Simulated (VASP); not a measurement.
Given:

```yaml
crystal:
  lattice:
    - [3.01142, 0.00000, 0.00000]
    - [0.00000, 3.01774, 0.00000]
    - [0.00000, 0.00000, 3.02445]
  atoms:
    - { symbol: Ti, position: [0.00000, 0.00000, 0.00000] }
    - { symbol: Co, position: [0.53090, 0.50000, 0.50000] }
```

All values below come from PBE GGA, VASP's PBE PAW potentials (set 64) (plane waves; VASP). Numerical set-up: 400 eV cut-off, 11×11×11 Γ-centred mesh, first-order Methfessel-Paxton smearing of 0.10 eV, potentials Ti_sv Co.

### Question
Give the force on each atom (eV/Å).

### Answer

| atom | Fx | Fy | Fz |
|---|---|---|---|
| Ti1 | 0.325 | 0.000 | 0.000 |
| Co2 | -0.325 | 0.000 | 0.000 |

### Question
Give the stress tensor in GPa (positive for a compressed cell).

### Answer

```
-8.20   0.00   0.00
 0.00  -7.86   0.00
 0.00   0.00  -7.92
```
The pressure is its mean diagonal, -7.99 GPa.

The compound is TiCo in the CsCl type structure. The cell was not relaxed at this level, atoms are displaced from their ideal sites. The run is not spin-polarised, so no magnetic state was tried. The electron count is odd and the run is not spin-polarised, which forces a metal.
